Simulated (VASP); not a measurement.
Level of theory: PBE GGA, VASP's PBE PAW potentials (set 64) (plane waves; VASP 6.6.1).

Input for VASP

POSCAR:
```
Ag
1.0
  0.0000000000   2.0992770000   2.0088190000
  2.0882910000   0.0000000000   2.0088190000
  2.0882910000   2.0992770000   0.0000000000
Ag
1
Cart
  0.0000000000   0.0000000000   0.0000000000
```

File KPOINTS:
```
Automatic mesh
0
Gamma
14 14 14
0 0 0
```

**INCAR**
```
SYSTEM = Ag
PREC = Accurate
ENCUT = 400
EDIFF = 1E-6
NELM = 100
ALGO = Normal
LREAL = Auto
LASPH = .TRUE.
ISMEAR = 1
SIGMA = 0.1
GGA = PE
LMAXMIX = 4
LWAVE = .FALSE.
LCHARG = .FALSE.
ISIF = 2
```

POTCAR, in this order: Ag (PBE.64 set). Program: vasp_std.

What VASP printed:

### OSZICAR
```
       N       E                     dE             d eps       ncg     rms          rms(c)
DAV:   1     0.336974492571E+02    0.33697E+02   -0.48855E+03  8529   0.876E+02
DAV:   2    -0.269468566413E+01   -0.36392E+02   -0.34353E+02  7880   0.176E+02
DAV:   3    -0.295999894705E+01   -0.26531E+00   -0.26525E+00  8914   0.182E+01
DAV:   4    -0.296051539990E+01   -0.51645E-03   -0.51644E-03  8411   0.751E-01
DAV:   5    -0.296051913540E+01   -0.37355E-05   -0.37357E-05  8533   0.581E-02    0.480E+00
DAV:   6    -0.272449886402E+01    0.23602E+00   -0.11419E+00  7865   0.115E+01    0.317E+00
DAV:   7    -0.271749593540E+01    0.70029E-02   -0.79530E-03  8366   0.963E-01    0.180E+00
DAV:   8    -0.271484031683E+01    0.26556E-02   -0.66713E-04  7910   0.256E-01    0.652E-02
DAV:   9    -0.271484899993E+01   -0.86831E-05   -0.69665E-06  8921   0.247E-02    0.136E-02
DAV:  10    -0.271485550884E+01   -0.65089E-05   -0.37140E-06  8395   0.239E-02    0.549E-03
DAV:  11    -0.271485518054E+01    0.32830E-06   -0.80325E-08  4054   0.309E-03
   1 F= -.27148552E+01 E0= -.27148148E+01  d E =-.121281E-03
```

### OUTCAR
```
------------------------ aborting loop because EDIFF is reached ----------------------------------------
  FORCE on cell =-STRESS in cart. coord.  units (eV):
  Direction    XX          YY          ZZ          XY          YZ          ZX
  --------------------------------------------------------------------------------------
  Total        0.0694757      0.0460686      0.1712110      0.0000000      0.0000000      0.0000000
  in kB        6.3199216      4.1906799     15.5743795      0.0000000      0.0000000      0.0000000
  external PRESSURE =       8.6949937 kB  Pullay stress =       0.0000000 kB
  volume of cell :       17.61
      direct lattice vectors                 reciprocal lattice vectors
     0.000000000  2.099277000  2.008819000    -0.239430233  0.238177239  0.248902465
     2.088291000  0.000000000  2.008819000     0.239430233 -0.238177239  0.248902465
     2.088291000  2.099277000  0.000000000     0.239430233  0.238177239 -0.248902465
 POSITION                                       TOTAL-FORCE (eV/Angst)
 -----------------------------------------------------------------------------------
      0.00000      0.00000      0.00000         0.000000      0.000000      0.000000
 -----------------------------------------------------------------------------------
    total drift:                                0.000000     -0.000000      0.000000
  FREE ENERGIE OF THE ION-ELECTRON SYSTEM (eV)
  ---------------------------------------------------
  free  energy   TOTEN  =        -2.7148551805 eV

  energy  without entropy=       -2.7147338991  energy(sigma->0) =       -2.71481475
```
(Selected blocks of OUTCAR.)

**OUTCAR**
```
 val. band max:        7.8905110507   @ k =   0.2857   0.5000   0.1429

 cond. band min:       7.9262421413   @ k =   0.5000   0.0000   0.0714


 Fermi energy:         7.9252227094

 k-point     1 :       0.0000    0.0000    0.0000
  band No.  band energies     occupation
      1       0.4549      2.00000
      2       3.2063      2.00000
      3       3.2399      2.00000
      4       3.4604      2.00000
      5       4.1446      2.00000
      6       4.3927      2.00000
      7      23.9649      0.00000
      8      27.1308      0.00000
      9      27.1912      0.00000

 k-point     2 :       0.0714    0.0000    0.0000
  band No.  band energies     occupation
      1       0.6100      2.00000
      2       3.2103      2.00000
      3       3.2691      2.00000
      4       3.4756      2.00000
      5       4.1353      2.00000
      6       4.3721      2.00000
      7      23.9552      0.00000
      8      26.0581      0.00000
      9      27.2115      0.00000

 k-point     3 :       0.1429    0.0000   -0.0000
  band No.  band energies     occupation
      1       1.0440      2.00000
      2       3.1875      2.00000
      3       3.3553      2.00000
      4       3.5413      2.00000
      5       4.1408      2.00000
      6       4.3362      2.00000
      7      22.8457      0.00000
      8      24.8567      0.00000
      9      27.3003      0.00000

 k-point     4 :       0.2143    0.0000   -0.0000
  band No.  band energies     occupation
      1       1.5982      2.00000
      2       3.3037      2.00000
      3       3.3976      2.00000
      4       3.6021      2.00000
      5       4.2512      2.00000
      6       4.3635      2.00000
      7      20.2682      0.00000
      8      24.6444      0.00000
      9      27.2208      0.00000

 k-point     5 :       0.2857    0.0000    0.0000
  band No.  band energies     occupation
      1       1.8942      2.00000
      2       3.3462      2.00000
      3       3.5740      2.00000
...
```

The compound is Ag in the fcc structure. The cell was not relaxed at this level: it is strained from cubic to face-centred orthorhombic (Fmmm). The run is one of a series of settings (LREAL = Auto against the base run), some of them coarse on purpose.
